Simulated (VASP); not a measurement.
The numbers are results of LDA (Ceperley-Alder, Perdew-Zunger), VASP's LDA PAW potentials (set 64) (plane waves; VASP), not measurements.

Input for VASP

**INCAR**
```
SYSTEM  =  ZrIr3
PREC  =  Accurate; ENCUT  =  400; LREAL  =  .FALSE.
LASPH  =  .TRUE.
EDIFF  =  1E-6; NELM  =  100; ALGO  =  Normal
LMAXMIX  =  6
ISMEAR  =  1; SIGMA  =  0.1
IBRION  =  2; NSW  =  60; ISIF  =  3
EDIFFG  =  -0.02
LWAVE  =  .FALSE.; LCHARG  =  .FALSE.
```

### KPOINTS
```
kpoints
0
gamma
 7 7 7
0 0 0
```

### POSCAR
```
ZrIr3
1
    3.9189370666     0.0000000000    -0.0000000000
   -0.0000000000     3.9189370666     0.0000000000
   -0.0000000000    -0.0000000000     3.9189370666
Zr Ir
1 3
Direct
  0.0000000000   0.0000000000   0.0000000000
  0.5000000000   0.5000000000   0.0000000000
  0.0000000000   0.5000000000   0.5000000000
  0.5000000000   0.0000000000   0.5000000000
```

POTCAR, in this order: Zr_sv Ir (LDA.64 set). Program: vasp_std.

### Question
What will the output report for the number of irreducible k-points (NKPTS), largest plane-wave count, number of space-group operations, FFT grid (NGX, NGY, NGZ)?

### Answer

```yaml
number of irreducible k-points (NKPTS): 20
largest_plane_wave_count: 1105
number_of_space_group_operations: 48
FFT grid (NGX, NGY, NGZ): 28 × 28 × 28
```

The structure comes from a computed database's ZrIr3 entry (Pm-3m); how it stands against other phases isn't given here. This run relaxes it. Symmetry was kept, so distortions that lower it aren't found. The start is the result of an earlier pass. The electron count is odd and the run is not spin-polarised, which forces a metal.
